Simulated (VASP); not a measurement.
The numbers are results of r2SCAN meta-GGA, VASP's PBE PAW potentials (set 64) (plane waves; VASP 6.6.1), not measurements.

VASP input:

File POSCAR:
```
AlSn
1
    4.1981100000     0.0000000000     0.0000000000
   -2.0990550000     3.6356700000     0.0000000000
    0.0000000000     0.0000000000     3.3068500000
Al Sn
1 1
Direct
  0.0000000000   0.0000000000   0.0000000000
  0.3333330000   0.6666670000   0.5000000000
```

**KPOINTS**
```
Automatic mesh
0
G
 9 9 10
0 0 0
```

### INCAR
```
SYSTEM = AlSn
PREC = Accurate; ENCUT = 400; LREAL = .FALSE.
LASPH = .TRUE.
EDIFF = 1E-6; NELM = 100; ALGO = Normal
LMAXMIX = 4; LMIXTAU = .TRUE.
ISMEAR = 1; SIGMA = 0.1
METAGGA = R2SCAN
IBRION = 2; NSW = 60; ISIF = 3
EDIFFG = -0.01
LWAVE = .FALSE.; LCHARG = .FALSE.
```

POTCAR, in this order: Al Sn_d (PBE.64 set). Program: vasp_std.

Energy and stress use the plane-wave basis of the starting cell. Unless said otherwise, spin-orbit coupling is left out, though it shifts the bands of the heavy elements here.

Task: Estimate the energy per atom (σ→0), volume per atom, band gap (on the k-mesh).

Result: 
```
Item                                                         Value
------------------------  ----------------------------------------
energy per atom (σ→0)                              -15.495 eV/atom
band gap (on the k-mesh)  none (metal, semimetal or under 0.01 eV)
volume per atom                                      24.64 Å³/atom
```

### OSZICAR
```
...
DAV:   2    -0.309897815935E+02    0.12392E-03   -0.23124E-04  2048   0.310E-01    0.310E-02
DAV:   3    -0.309897516091E+02    0.29984E-04   -0.89214E-05  2324   0.179E-01    0.559E-03
DAV:   4    -0.309897391313E+02    0.12478E-04   -0.16779E-05  1800   0.401E-02    0.408E-03
DAV:   5    -0.309897474263E+02   -0.82950E-05   -0.34151E-06  1764   0.183E-02    0.247E-03
DAV:   6    -0.309897436550E+02    0.37713E-05   -0.89644E-07  1076   0.123E-02    0.122E-03
DAV:   7    -0.309897470395E+02   -0.33845E-05   -0.63640E-07   960   0.104E-02    0.270E-04
DAV:   8    -0.309897464123E+02    0.62715E-06   -0.41629E-08   868   0.239E-03
  13 F= -.30989746E+02 E0= -.30989760E+02  d E =-.191319E-03
```

The structure comes from a computed database's AlSn entry (P-6m2); how it stands against other phases isn't given here. This run relaxes it. Symmetry was kept, so distortions that lower it aren't found. The electron count is odd and the run is not spin-polarised, which forces a metal.
